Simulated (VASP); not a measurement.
OSZICAR of a VASP run on BAs (zinc blende):

**OSZICAR**
```
       N       E                     dE             d eps       ncg     rms          rms(c)
DAV:   1     0.728494485072E+01    0.72849E+01   -0.39904E+03   560   0.923E+02
DAV:   2    -0.188130538178E+02   -0.26098E+02   -0.24879E+02   864   0.126E+02
DAV:   3    -0.192184554080E+02   -0.40540E+00   -0.40540E+00   616   0.216E+01
DAV:   4    -0.192192239382E+02   -0.76853E-03   -0.76853E-03   928   0.106E+00
DAV:   5    -0.192192245087E+02   -0.57057E-06   -0.57057E-06   640   0.151E-02    0.415E+00
DAV:   6    -0.205688662177E+02   -0.13496E+01   -0.57082E+00   648   0.314E+01    0.304E+00
DAV:   7    -0.201960898199E+02    0.37278E+00   -0.67029E-01   784   0.835E+00    0.104E+00
DAV:   8    -0.203945605114E+02   -0.19847E+00   -0.48390E-01   688   0.855E+00    0.825E-01
DAV:   9    -0.203156414117E+02    0.78919E-01   -0.33401E-01   632   0.701E+00    0.313E-01
DAV:  10    -0.205811582894E+02   -0.26552E+00   -0.80568E-02   560   0.362E+00    0.196E-01
DAV:  11    -0.205749142531E+02    0.62440E-02   -0.41988E-03   840   0.767E-01    0.215E-01
DAV:  12    -0.205738059221E+02    0.11083E-02   -0.11310E-02   688   0.121E+00    0.831E-02
DAV:  13    -0.205877610014E+02   -0.13955E-01   -0.72602E-03   688   0.840E-01    0.295E-02
DAV:  14    -0.205879758323E+02   -0.21483E-03   -0.13266E-04   648   0.143E-01    0.228E-02
DAV:  15    -0.205879857355E+02   -0.99032E-05   -0.36205E-05   576   0.795E-02    0.824E-03
DAV:  16    -0.205880177602E+02   -0.32025E-04   -0.17295E-05   584   0.604E-02    0.723E-03
DAV:  17    -0.205880210631E+02   -0.33029E-05   -0.15775E-06   712   0.125E-02    0.470E-03
DAV:  18    -0.205880214251E+02   -0.36202E-06   -0.32769E-07   640   0.561E-03    0.169E-03
DAV:  19    -0.205880216230E+02   -0.19790E-06   -0.10890E-07   672   0.382E-03    0.219E-04
DAV:  20    -0.205880216299E+02   -0.69078E-08   -0.18470E-08   304   0.192E-03
   1 F= -.20588022E+02 E0= -.20588022E+02  d E =-.788515E-11
```

**Question.** Which electronic solver shows in the log?

**Answer.** It is blocked Davidson (ALGO = Normal, or the opening steps of other solvers). The INCAR had ALGO = Normal.

**Question.** Can the final energy be trusted as converged?

**Answer.** Self-consistency was reached. It stopped with EDIFF = 1E-7, NELM = 100 (TPSS meta-GGA, plane waves, VASP's PBE PAW potentials (set 64)).

The compound is BAs in the zinc blende structure. This cell is one point of a volume scan, at 0.97 of the reference volume.
